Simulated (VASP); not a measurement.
**VASP 6.6.1 run: CaO**

INCAR

```
ISMEAR = 0
LREAL = .FALSE.
PREC = Accurate
IBRION = -1
ENCUT = 520
NSW = 0
SIGMA = 0.01
EDIFF = 1E-7
ALGO = Normal
NELM = 51
METAGGA = MBJ
LCHARG = .FALSE.
LASPH = .TRUE.
ISIF = 2
LWAVE = .FALSE.
NBANDS = 15
```

KPOINTS

```
KPOINTS created by Atomic Simulation Environment
0
Gamma
8 8 8
0 0 0
```

POSCAR

```
Ca O
 1.0000000000000000
     2.9032089642333831    0.0000000000000000   -0.0000000000000000
    -0.0000000000000000    2.9032089642333831    0.0000000000000000
    -0.0000000000000000    0.0000000000000000    2.9032089642333831
 Ca  O
   1   1
Cartesian
  0.0000000000000000 -0.0000000000000000 -0.0000000000000000
  1.4516044821166916  1.4516044821166916  1.4516044821166916
```

The recommended PBE PAW datasets give the neutral cell 16 valence electrons.

Command

```
mpirun -np 1 vasp_std
```

**Question.** Predict the outcome of this run.

**Answer.** It didn't converge.

OSZICAR

```
N       E                     dE             d eps       ncg     rms          rms(c)
DAV:   1     0.179200312056E+03    0.17920E+03   -0.81808E+03  1050   0.109E+03
DAV:   2     0.564984409939E+02   -0.12270E+03   -0.11573E+03  1352   0.288E+02
DAV:   3     0.522007387972E+02   -0.42977E+01   -0.42688E+01  1155   0.556E+01
DAV:   4     0.520948524028E+02   -0.10589E+00   -0.10568E+00  1463   0.792E+00
DAV:   5     0.520919703307E+02   -0.28821E-02   -0.28817E-02  1191   0.112E+00    0.647E+00
DAV:   6     0.514687335539E+02   -0.62324E+00   -0.13203E+01  1163   0.439E+01    0.413E+00
DAV:   7     0.514627717575E+02   -0.59618E-02   -0.10796E+00  1211   0.117E+01    0.306E+00
DAV:   8     0.525789588401E+02    0.11162E+01   -0.17911E+00  1330   0.104E+01    0.275E+00
DAV:   9     0.531669550465E+02    0.58800E+00   -0.81177E-01  1078   0.860E+00    0.501E-01
DAV:  10     0.527681250874E+02   -0.39883E+00   -0.25616E-01  1050   0.445E+00    0.569E-01
...
DAV:  43     0.532087982831E+02   -0.49538E-04   -0.10597E-09   567   0.377E-04    0.222E-04
DAV:  44     0.532087964646E+02   -0.18185E-05   -0.66104E-10   539   0.269E-04    0.185E-04
DAV:  45     0.532087725772E+02   -0.23887E-04   -0.11553E-10   546   0.165E-04    0.236E-04
DAV:  46     0.532088232751E+02    0.50698E-04   -0.92938E-10   532   0.283E-04    0.112E-04
DAV:  47     0.532088511008E+02    0.27826E-04   -0.91840E-10   539   0.273E-04    0.976E-05
DAV:  48     0.532088773734E+02    0.26273E-04   -0.23113E-10   546   0.187E-04    0.519E-05
DAV:  49     0.532088883390E+02    0.10966E-04   -0.12343E-10   532   0.109E-04    0.396E-05
DAV:  50     0.532088939033E+02    0.55644E-05   -0.18637E-11   546   0.488E-05    0.332E-05
DAV:  51     0.532089089533E+02    0.15050E-04   -0.95827E-11   532   0.868E-05
   1 F= 0.53208909E+02 E0= 0.53208909E+02  d E =-.448318E-24
```

Standard output (part)

```
POSCAR found type information on POSCAR CaO
 POSCAR found :  2 types and       2 ions
 LDA part: xc-table for (None), standard interpolation
 POSCAR, INCAR and KPOINTS ok, starting setup
 WAVECAR not read
 entering main loop
|     The electronic self-consistency was not achieved in the given           |
|     number of steps (NELM). The forces and other quantities evaluated       |
|     might not be reliable so examine the results carefully. If you find     |
|     spurious results, we suggest increasing NELM, if you were close to      |
|     convergence or switching to a different ALGO or adjusting the           |
|     density mixing parameters otherwise.                                    |
```

Timing: the VASP run behind this (2 atoms in its input) lasted 26 s of wall time on one MPI rank of Intel Xeon 6975P-C. The host was shared with other jobs, which can slow a run.
